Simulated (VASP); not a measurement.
# TiI2 (Fm-3m) in VASP: further runs

Runs on TiI2. Level: PBEsol. Tasks: single point, relaxation of cell and atoms.

Program: VASP 6.6.1. These are calculated values, not measurements. Logs are shortened: lines on timing, memory, paths and dates and some standing lists are left out, and cuts for length are marked.

### Step 1. The cell of the first run

Symmetry: Fm-3m, No. 225, cubic system. Conventional cell: a = 6.962 Å, b = 6.962 Å, c = 6.962 Å, α = 90.00°, β = 90.00°, γ = 90.00°. Within 4.0 Å of Ti (site symmetry m-3m) lie 8 I at 3.01 Å. Within 4.0 Å of I (site symmetry -43m) lie 4 Ti at 3.01 Å and 6 I at 3.48 Å.

### Step 2. Single point, PBEsol

INCAR reads:

```
PREC     = Accurate       # precision mode
ENCUT    = 520            # plane-wave cutoff, eV
EDIFF    = 1E-6           # SCF threshold, eV
ISMEAR   = 0              # smearing method
SIGMA    = 0.1            # smearing width, eV
LREAL    = F              # projectors in reciprocal space
LASPH    = T              # aspherical terms in the spheres
NELM     = 60             # most SCF steps
ALGO     = Normal         # electronic algorithm
ISIF     = 2              # what is computed and relaxed
LWAVE    = F              # write WAVECAR
LCHARG   = T              # write CHGCAR
GGA      = PS             # functional
LELF     = T              # ELF
LVHAR    = T            
NBANDS   = 20             # bands
```

KPOINTS reads:

```
Automatic mesh
0
Gamma
  6 6 6
```

POSCAR reads:

```
TiI2
1.0
    0.0000000000      3.4809152717      3.4809152717
    3.4809152717      0.0000000000      3.4809152717
    3.4809152717      3.4809152717      0.0000000000
Ti I
1 2
Direct
    0.0000000000      0.0000000000      0.0000000000
    0.2500000000      0.2500000000      0.2500000000
    0.7500000000      0.7500000000      0.7500000000
```

Potentials or basis: VASP PAW PBE potentials, release 64 (Ti_sv, I).

Command:

```
$ cat potpaw_PBE.64/Ti_sv/POTCAR potpaw_PBE.64/I/POTCAR > POTCAR
$ mpirun -np 1 vasp_std > vasp.out
```

OUTCAR:

```text
PREC = Accurate
   ENCUT = 520
   EDIFF = 1E-6
   ISMEAR = 0
   LREAL = F
   LASPH = T
   NELM = 60
   ISIF = 2
   GGA = PS

 ion  position               nearest neighbor table
   1  0.000  0.000  0.000-   3 3.01   3 3.01   3 3.01   2 3.01   3 3.01   2 3.01   2 3.01   2 3.01

   2  0.250  0.250  0.250-   1 3.01   1 3.01   1 3.01   1 3.01   3 3.48   3 3.48   3 3.48   3 3.48
                             3 3.48   3 3.48
   3  0.750  0.750  0.750-   1 3.01   1 3.01   1 3.01   1 3.01   2 3.48   2 3.48   2 3.48   2 3.48
                             2 3.48   2 3.48

  LATTYP: Found a face centered cubic cell.
 ALAT       =     6.9618305434

  Lattice vectors:

 A1 = (   0.0000000000,   3.4809152717,   3.4809152717)
 A2 = (   3.4809152717,   0.0000000000,   3.4809152717)
 A3 = (   3.4809152717,   3.4809152717,   0.0000000000)

Analysis of symmetry for initial positions (statically):
=====================================================================
 Subroutine PRICEL returns:
 Original cell was already a primitive cell.

 Routine SETGRP: Setting up the symmetry group for a
 face centered cubic supercell.

 Subroutine GETGRP returns: Found 48 space group operations
 (whereof 48 operations were pure point group operations)
 out of a pool of 48 trial point group operations.

The static configuration has the point symmetry O_h .

Analysis of symmetry for dynamics (positions and initial velocities):
=====================================================================
 Subroutine PRICEL returns:
 Original cell was already a primitive cell.

 Routine SETGRP: Setting up the symmetry group for a
 face centered cubic supercell.

 Subroutine GETGRP returns: Found 48 space group operations
 (whereof 48 operations were pure point group operations)
 out of a pool of 48 trial point group operations.

The dynamic configuration has the point symmetry O_h .

 Subroutine INISYM returns: Found 48 space group operations
 (whereof 48 operations are pure point group operations),
 and found     1 'primitive' translations

----------------------------------------------------------------------------------------

                                     Primitive cell

  volume of cell :      84.3549

  direct lattice vectors                    reciprocal lattice vectors
     0.000000000  3.480915272  3.480915272    -0.143640382  0.143640382  0.143640382
     3.480915272  0.000000000  3.480915272     0.143640382 -0.143640382  0.143640382
     3.480915272  3.480915272  0.000000000     0.143640382  0.143640382 -0.143640382

  length of vectors
     4.922757587  4.922757587  4.922757587     0.248792440  0.248792440  0.248792440

  position of ions in fractional coordinates (direct lattice)
     0.000000000  0.000000000  0.000000000
     0.250000000  0.250000000  0.250000000
     0.750000000  0.750000000  0.750000000

  ion indices of the primitive-cell ions
   primitive index   ion index
                 1           1
                 2           2
                 3           3

----------------------------------------------------------------------------------------

 KPOINTS: Automatic mesh

Automatic generation of k-mesh.
 Grid dimensions read from file:
 generate k-points for:    6    6    6

 Generating k-lattice:

  Cartesian coordinates                     Fractional coordinates (reciprocal lattice)
    -0.023940064  0.023940064  0.023940064     0.166666667  0.000000000  0.000000000
     0.023940064 -0.023940064  0.023940064     0.000000000  0.166666667  0.000000000
     0.023940064  0.023940064 -0.023940064     0.000000000  0.000000000  0.166666667

  Length of vectors
     0.041465407  0.041465407  0.041465407

  Shift w.r.t. Gamma in fractional coordinates (k-lattice)
     0.000000000  0.000000000  0.000000000

 Subroutine IBZKPT returns following result:
 ===========================================

 Found     16 irreducible k-points:

 Following reciprocal coordinates:
            Coordinates               Weight
  0.000000  0.000000  0.000000      1.000000
  0.166667  0.000000  0.000000      8.000000
  0.333333  0.000000  0.000000      8.000000
  0.500000  0.000000  0.000000      4.000000
  0.166667  0.166667  0.000000      6.000000
  0.333333  0.166667  0.000000     24.000000
[... 8 lines left out ...]
 -0.333333  0.333333  0.166667     24.000000
 -0.333333  0.500000  0.166667     12.000000
   k-points           NKPTS =     16   k-points in BZ     NKDIM =     16   number of bands    NBANDS=     20
   number of dos      NEDOS =    301   number of ions     NIONS =      3
   total plane-waves  NPLWV =  64000
   dimension x,y,z NGX =    40 NGY =   40 NGZ =   40
   dimension x,y,z NGXF=    80 NGYF=   80 NGZF=   80
   ions per type =               1   2
   NGX,Y,Z   is equivalent  to a cutoff of  13.51, 13.51, 13.51 a.u.
   NGXF,Y,Z  is equivalent  to a cutoff of  27.02, 27.02, 27.02 a.u.
 SYSTEM =  unknown system
   PREC   = accura    normal or accurate (medium, high low for compatibility)
   ISTART =      0    job   : 0-new  1-cont  2-samecut
   ICHARG =      2    charge: 1-file 2-atom 10-const
   ISPIN  =      1    spin polarized calculation?
   LNONCOLLINEAR =      F non collinear calculations
   LSORBIT =      F    spin-orbit coupling
   LASPH  =      T    aspherical Exc in radial PAW
   ENCUT  =  520.0 eV  38.22 Ry    6.18 a.u.   9.15  9.15  9.15*2*pi/ulx,y,z
   NELM   =     60;   NELMIN=  2; NELMDL= -5     # of ELM steps
   EDIFF  = 0.1E-05   stopping-criterion for ELM
   LREAL  =      F    real-space projection
   EDIFFG = 0.1E-04   stopping-criterion for IOM
   NSW    =      0    number of steps for IOM
   IBRION =     -1    ionic relax: 0-MD 1-quasi-New 2-CG
   NFREE  =      0    steps in history (QN), initial steepest desc. (CG)
   ISIF   =      2    stress and relaxation
   ISYM   =      2    0-nonsym 1-usesym 2-fastsym
   POTIM  = 0.5000    time-step for ionic-motion
   TEBEG  =    0.0;   TEEND  =   0.0 temperature during run
   PSTRESS=    0.0 pullay stress
   NELECT =      26.0000    total number of electrons
   NUPDOWN=      -1.0000    fix difference up-down
   EMIN   =  10.00;   EMAX   =-10.00  energy-range for DOS
   EFERMI =   0.00;   METHOD = LEGACY
   ISMEAR =     0;   SIGMA  =   0.10  broadening in eV -4-tet -1-fermi 0-gaus
   EFERMI_NEDOS =   21; number of points for ismear=-14 and -15
   IALGO  =     38    algorithm
   IMIX   =      4    mixing-type and parameters
     AMIX     =   0.40;   BMIX     =  1.00
     AMIX_MAG =   1.60;   BMIX_MAG =  1.00
  volume/ion in A,a.u.               =      28.12       189.75
  Fermi-wavevector in a.u.,A,eV,Ry     =   1.105849  2.089752 16.638592  1.222902
  Thomas-Fermi vector in A             =   2.242342
   LORBIT       =      0    0 simple, 1 ext, 2 COOP (PROOUT), +10 PAW based schemes
   GGA     = PS    functional components
   LHFCALC =     F    Hartree Fock is set to
   AEXX    =    0.0000 exact exchange contribution
   IVDW    =     0    specifies the selected vdW correction
   LEPSILON=     F    determine dielectric tensor
   LRPA    =     F    only Hartree local field effects (RPA)
 non-spin polarized calculation
 Gauss-broadening in eV      SIGMA  =   0.10
  energy-cutoff  :      520.00
  volume of cell :       84.35
 maximum number of plane-waves:      2301
 NGX is ok and might be reduce to    40
   NGX = 19   NGY = 19   NGZ = 19

 number of electron      25.9999996 magnetization

 Free energy of the ion-electron system (eV)
  ---------------------------------------------------
  ext. energy  EPLUGINS =         0.00000000
  ---------------------------------------------------
  free energy    TOTEN  =       -12.28817585 eV

  energy without entropy =      -12.22869006  energy(sigma->0) =      -12.25843295

 E-fermi :   7.3455     XC(G=0):  -9.7676

 val. band max:        7.3433695298   @ k =   0.5000   0.1667   0.0000
 cond. band min:       7.3590003710   @ k =   0.3333   0.0000   0.0000
 fundamental gap:      0.0156308412
 Fermi energy:         7.3455046413

 k-point     1 :       0.0000    0.0000    0.0000
  band No.  band energies     occupation
      1     -50.1093      2.00000
      2     -26.4862      2.00000
      3     -26.4862      2.00000
      4     -26.4862      2.00000
      5      -7.9860      2.00000
      6      -5.3833      2.00000
[... 12 lines left out ...]
     19       9.6963      0.00000
     20       9.6963      0.00000

 k-point     2 :       0.1667    0.0000    0.0000
  band No.  band energies     occupation
      1     -50.1093      2.00000
      2     -26.4872      2.00000
      3     -26.4864      2.00000
      4     -26.4864      2.00000
      5      -7.8307      2.00000
      6      -5.6035      2.00000
[... 12 lines left out ...]
     19      10.3837      0.00000
     20      10.3837      0.00000

 k-point     3 :       0.3333    0.0000    0.0000
  band No.  band energies     occupation
      1     -50.1093      2.00000
      2     -26.4891      2.00000
      3     -26.4866      2.00000
      4     -26.4866      2.00000
      5      -7.4012      2.00000
      6      -6.1405      2.00000
[... 12 lines left out ...]
     19      11.6924      0.00000
     20      11.6924      0.00000

 k-point     4 :       0.5000    0.0000    0.0000
  band No.  band energies     occupation
      1     -50.1092      2.00000
      2     -26.4900      2.00000
      3     -26.4868      2.00000
      4     -26.4868      2.00000
      5      -6.8387      2.00000
      6      -6.7476      2.00000
[... 12 lines left out ...]
     19      12.0760      0.00000
     20      12.7400      0.00000

 k-point     5 :       0.1667    0.1667    0.0000
  band No.  band energies     occupation
      1     -50.1093      2.00000
      2     -26.4872      2.00000
      3     -26.4866      2.00000
      4     -26.4866      2.00000
      5      -7.7845      2.00000
      6      -5.6479      2.00000
[... 12 lines left out ...]
     19      10.5482      0.00000
     20      11.1276      0.00000

 k-point     6 :       0.3333    0.1667    0.0000
  band No.  band energies     occupation
      1     -50.1093      2.00000
      2     -26.4886      2.00000
      3     -26.4869      2.00000
      4     -26.4868      2.00000
      5      -7.4661      2.00000
      6      -6.0131      2.00000
[... 12 lines left out ...]
     19      11.5394      0.00000
     20      12.3333      0.00000

 k-point     7 :       0.5000    0.1667    0.0000
  band No.  band energies     occupation
      1     -50.1092      2.00000
      2     -26.4897      2.00000
      3     -26.4874      2.00000
      4     -26.4870      2.00000
      5      -6.9634      2.00000
      6      -6.5521      2.00000
[... 12 lines left out ...]
     19      12.3077      0.00000
     20      13.1923      0.00000
[... 93 lines left out ...]
 k-point    12 :      -0.3333    0.3333    0.0000
  band No.  band energies     occupation
      1     -50.1092      2.00000
      2     -26.4890      2.00000
      3     -26.4887      2.00000
      4     -26.4872      2.00000
      5      -6.7335      2.00000
      6      -6.6986      2.00000
[... 12 lines left out ...]
     19      11.9259      0.00000
     20      12.9888      0.00000

 k-point    13 :       0.5000    0.5000    0.0000
  band No.  band energies     occupation
      1     -50.1092      2.00000
      2     -26.4902      2.00000
      3     -26.4875      2.00000
      4     -26.4875      2.00000
      5      -7.0296      2.00000
      6      -6.2773      2.00000
[... 12 lines left out ...]
     19      12.0075      0.00000
     20      12.6947      0.00000

 k-point    14 :       0.5000    0.3333    0.1667
  band No.  band energies     occupation
      1     -50.1092      2.00000
      2     -26.4892      2.00000
      3     -26.4878      2.00000
      4     -26.4871      2.00000
      5      -7.1381      2.00000
      6      -6.3140      2.00000
[... 12 lines left out ...]
     19      11.8903      0.00000
     20      13.1452      0.00000

 k-point    15 :      -0.3333    0.3333    0.1667
  band No.  band energies     occupation
      1     -50.1092      2.00000
      2     -26.4892      2.00000
      3     -26.4883      2.00000
      4     -26.4872      2.00000
      5      -6.7281      2.00000
      6      -6.7042      2.00000
[... 12 lines left out ...]
     19      11.4895      0.00000
     20      13.4156      0.00000

 k-point    16 :      -0.3333    0.5000    0.1667
  band No.  band energies     occupation
      1     -50.1092      2.00000
      2     -26.4895      2.00000
      3     -26.4882      2.00000
      4     -26.4875      2.00000
      5      -6.8666      2.00000
      6      -6.4945      2.00000
[... 12 lines left out ...]
     19      11.9628      0.00000
     20      12.7001      0.00000

------------------------ aborting loop because EDIFF is reached ----------------------------------------

  FORCE on cell =-STRESS in cart. coord.  units (eV):
  Direction    XX          YY          ZZ          XY          YZ          ZX
  --------------------------------------------------------------------------------------
  -------------------------------------------------------------------------------------
  Total        0.0313178      0.0313178      0.0313178     -0.0000000      0.0000000      0.0000000
  in kB        0.5948276      0.5948276      0.5948276     -0.0000000      0.0000000      0.0000000
  external PRESSURE =       0.5948276 kB  Pullay stress =       0.0000000 kB

 VOLUME and BASIS-vectors are now :
 -----------------------------------------------------------------------------
  energy-cutoff  :      520.00
  volume of cell :       84.35
      direct lattice vectors                 reciprocal lattice vectors
     0.000000000  3.480915272  3.480915272    -0.143640382  0.143640382  0.143640382
     3.480915272  0.000000000  3.480915272     0.143640382 -0.143640382  0.143640382
     3.480915272  3.480915272  0.000000000     0.143640382  0.143640382 -0.143640382

 POSITION                                       TOTAL-FORCE (eV/Angst)
 -----------------------------------------------------------------------------------
      0.00000      0.00000      0.00000         0.000000      0.000000     -0.000000
      1.74046      1.74046      1.74046        -0.000000     -0.000000     -0.000000
      5.22137      5.22137      5.22137         0.000000      0.000000      0.000000
 -----------------------------------------------------------------------------------
    total drift:                               -0.000000      0.000000      0.000000

  FREE ENERGIE OF THE ION-ELECTRON SYSTEM (eV)
  ---------------------------------------------------
  free  energy   TOTEN  =       -12.2881758520 eV

  energy  without entropy=      -12.2286900576  energy(sigma->0) =      -12.25843295
```

Wall time 40 s (1 thread of Intel Xeon 6975P-C, shared host); peak memory 0.24 GiB.

What came out:

* Free energy: -12.2882 eV
* Pressure: 0.1 GPa
* Band gap on the k mesh: zero (band 13 reaches 7.40 eV, above the bottom of band 14 at 7.06 eV)

Caveat: the PAW data sets were made with another functional, which shifts forces and pressure a little; spin-orbit coupling is left out, which moves the levels of the heavy elements; semilocal functionals often make such compounds metallic where correlation or magnetic order opens a gap, which also shifts bond lengths.

### Step 3. Relaxation of cell and atoms, PBEsol

INCAR reads:

```
SYSTEM = TiI2
PREC = Accurate
ENCUT = 600
EDIFF = 1E-7
ISMEAR = 0
SIGMA = 0.1
LREAL = .FALSE.
LASPH = .TRUE.
NELM = 60
ALGO = Normal
ISIF = 3
LWAVE = .FALSE.
LCHARG = .FALSE.
GGA = PS
IBRION = 2
NSW = 60
EDIFFG = -0.02
```

KPOINTS reads:

```
regular mesh
0
G
  6 6 6
  0 0 0
```

POSCAR is that of step 2.

Potentials or basis: VASP PAW PBE potentials, release 64 (Ti_sv, I).

Command:

```
$ cat potpaw_PBE.64/Ti_sv/POTCAR potpaw_PBE.64/I/POTCAR > POTCAR
$ mpirun -np 1 vasp_std > vasp.out
```

Run time: 37 s. Hardware: 1 thread of Intel Xeon 6975P-C, shared host; peak memory 0.25 GiB.

Results (log left out):

| Property | Result |
| --- | --- |
| Free energy | -12.2888 eV |
| Pressure after relaxing | 0.1 GPa |
| Band gap on the k mesh | zero (band 13 reaches 7.40 eV, above the bottom of band 14 at 7.06 eV) |

Final structure:
```cif
data_structure
_symmetry_space_group_name_H-M 'P 1'
_symmetry_Int_Tables_number 1
_cell_length_a 4.9228
_cell_length_b 4.9228
_cell_length_c 4.9228
_cell_angle_alpha 60.000
_cell_angle_beta 60.000
_cell_angle_gamma 60.000
_cell_volume 84.35
loop_
_atom_site_label
_atom_site_type_symbol
_atom_site_fract_x
_atom_site_fract_y
_atom_site_fract_z
_atom_site_occupancy
Ti1 Ti 0.00000 0.00000 0.00000 1
I1 I 0.25000 0.25000 0.25000 1
I2 I 0.75000 0.75000 0.75000 1
```

Levels at points of the mesh, in eV from the Fermi level:
```
           k point  band 11  band 12  band 13  band 14  band 15  band 16
(0.00, 0.00, 0.00)    -2.23    -2.23    -0.29    -0.29     1.70     1.70
(0.50, 0.00, 0.00)    -4.17    -4.17    -0.05    -0.05     0.57     1.63
(0.50, 0.50, 0.00)    -2.33    -0.81    -0.70     0.20     0.62     1.41
```

Caveat: the relaxation stopped at its first step, so nothing moved; the PAW data sets were made with another functional, which shifts forces and pressure a little; spin-orbit coupling is left out, which moves the levels of the heavy elements; semilocal functionals often make such compounds metallic where correlation or magnetic order opens a gap, which also shifts bond lengths.
